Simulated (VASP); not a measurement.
These are LDA (Ceperley-Alder, Perdew-Zunger), VASP's LDA PAW potentials (set 64) (plane waves; VASP) values and carry that method's errors.

A VASP calculation is set up with these files.

INCAR:
```
SYSTEM = HgS
PREC = Accurate
ENCUT = 520
EDIFF = 1E-7
NELM = 100
ALGO = Normal
LREAL = .FALSE.
LASPH = .TRUE.
ISMEAR = -5
LMAXMIX = 6
LWAVE = .FALSE.
LCHARG = .TRUE.
LORBIT = 11
NEDOS = 601
ISIF = 2
```

File KPOINTS:
```
Automatic mesh
0
Gamma
12 12 12
0 0 0
```

File POSCAR:
```
HgS
2.9147710
  0.0000000000   0.9999999852   0.9999999852
  0.9999999852   0.0000000000   0.9999999852
  0.9999999852   0.9999999852   0.0000000000
Hg S
1 1
Cartesian
  0.0000000000   0.0000000000   0.0000000000
  0.4999999926   0.4999999926   0.4999999926
```

POTCAR, in this order: Hg S (LDA.64 set). Program: vasp_std.

The resulting files:

File OSZICAR:
```
       N       E                     dE             d eps       ncg     rms          rms(c)
DAV:   1     0.115425397864E+03    0.11543E+03   -0.90219E+03  1912   0.126E+03
DAV:   2    -0.130935585120E+01   -0.11673E+03   -0.11087E+03  2077   0.289E+02
DAV:   3    -0.636764747182E+01   -0.50583E+01   -0.50367E+01  2302   0.623E+01
DAV:   4    -0.640736862814E+01   -0.39721E-01   -0.39712E-01  2052   0.576E+00
DAV:   5    -0.640793781598E+01   -0.56919E-03   -0.56918E-03  2262   0.687E-01    0.113E+01
DAV:   6    -0.599934481152E+01    0.40859E+00   -0.86632E-01  2803   0.150E+01    0.838E+00
DAV:   7    -0.598344698658E+01    0.15898E-01   -0.16429E-01  1937   0.351E+00    0.351E+00
DAV:   8    -0.597854739505E+01    0.48996E-02   -0.21949E-02  2002   0.219E+00    0.263E-01
DAV:   9    -0.597812957313E+01    0.41782E-03   -0.26269E-03  2182   0.896E-01    0.730E-02
DAV:  10    -0.597811474566E+01    0.14827E-04   -0.18363E-04  2047   0.161E-01    0.608E-02
DAV:  11    -0.597811517185E+01   -0.42619E-06   -0.98643E-06  2262   0.256E-02    0.616E-02
DAV:  12    -0.597811702136E+01   -0.18495E-05   -0.30924E-06  1932   0.124E-02    0.445E-02
DAV:  13    -0.597811297711E+01    0.40443E-05   -0.15934E-05  2288   0.618E-02    0.403E-02
DAV:  14    -0.597811321105E+01   -0.23395E-06   -0.16021E-06  1962   0.107E-02    0.298E-02
DAV:  15    -0.597811298211E+01    0.22895E-06   -0.16093E-07  1011   0.421E-03    0.212E-02
DAV:  16    -0.597811278303E+01    0.19908E-06   -0.75787E-07  1912   0.755E-03    0.298E-03
DAV:  17    -0.597811280782E+01   -0.24797E-07   -0.58251E-08   956   0.237E-03
   1 F= -.59781128E+01 E0= -.59781128E+01  d E =0.000000E+00
```

### OUTCAR
```
------------------------ aborting loop because EDIFF is reached ----------------------------------------
  FORCE on cell =-STRESS in cart. coord.  units (eV):
  Direction    XX          YY          ZZ          XY          YZ          ZX
  --------------------------------------------------------------------------------------
  Total       -0.0084449     -0.0084449     -0.0084449      0.0000000     -0.0000000     -0.0000000
  in kB       -0.2731884     -0.2731884     -0.2731884      0.0000000     -0.0000000     -0.0000000
  external PRESSURE =      -0.2731884 kB  Pullay stress =       0.0000000 kB
  volume of cell :       49.53
      direct lattice vectors                 reciprocal lattice vectors
     0.000000000  2.914770957  2.914770957    -0.171540065  0.171540065  0.171540065
     2.914770957  0.000000000  2.914770957     0.171540065 -0.171540065  0.171540065
     2.914770957  2.914770957  0.000000000     0.171540065  0.171540065 -0.171540065
  FREE ENERGIE OF THE ION-ELECTRON SYSTEM (eV)
  ---------------------------------------------------
  free  energy   TOTEN  =        -5.9781128078 eV

  energy  without entropy=       -5.9781128078  energy(sigma->0) =       -5.97811281

 total charge

# of ion       s       p       d       tot
------------------------------------------
    1        0.692   0.445   9.395  10.532
    2        1.341   2.307   0.000   3.649
--------------------------------------------------
tot          2.033   2.752   9.395  14.180
```
(Selected blocks of OUTCAR.)

For a metal the tetrahedron method with Blöchl corrections gives inexact stress and forces.

The compound is HgS in the zinc blende structure, metacinnabar; cinnabar is the stable form. It was relaxed first.
